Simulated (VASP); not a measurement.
Input:

```cif
data_CoGa
_chemical_formula_sum 'Ga1 Co1'
_space_group_name_H-M_alt 'P 1'
_space_group_IT_number 1
_cell_length_a 2.87897
_cell_length_b 2.87897
_cell_length_c 2.87897
_cell_angle_alpha 90.000
_cell_angle_beta 90.000
_cell_angle_gamma 90.000
loop_
_space_group_symop_operation_xyz
  'x, y, z'
loop_
_atom_site_label
_atom_site_type_symbol
_atom_site_fract_x
_atom_site_fract_y
_atom_site_fract_z
_atom_site_occupancy
Ga1 Ga 0.50000 0.50000 0.50000 1
Co1 Co 0.00000 0.00000 0.00000 1
```

These are PBE GGA, VASP's PBE PAW potentials (set 64) (plane waves; VASP 6.6.1) values and carry that method's errors. Settings: 480 eV cut-off, 12×12×12 Γ-centred mesh, first-order Methfessel-Paxton smearing of 0.10 eV, potentials Ga_d Co.

Each relaxation starts from this cell, which at these settings is not at zero pressure but under about 0.6 GPa, so the volume changes count from there; other phases were not tried.

Task: The cell is relaxed at 2 GPa. What happens?

Result: The volume per atom goes from 11.93 to 11.84 Å³ (-0.8 %), and the cell becomes a = b = c = 2.8715 Å, α = β = γ = 90.00°, space group Pm-3m.

Task: The cell is relaxed at 15 GPa. What happens?

Result: The volume per atom goes from 11.93 to 11.15 Å³ (-6.6 %), and the cell becomes a = 2.8145 Å, b = 2.8145 Å, c = 2.8145 Å, α = 90.00°, β = 90.00°, γ = 90.00°, space group Pm-3m.

Failed runs are left out, and for metals the shear rows, which the mesh's noise covers.

The compound is CoGa in the CsCl type structure. The run is not spin-polarised, so no magnetic state was tried.
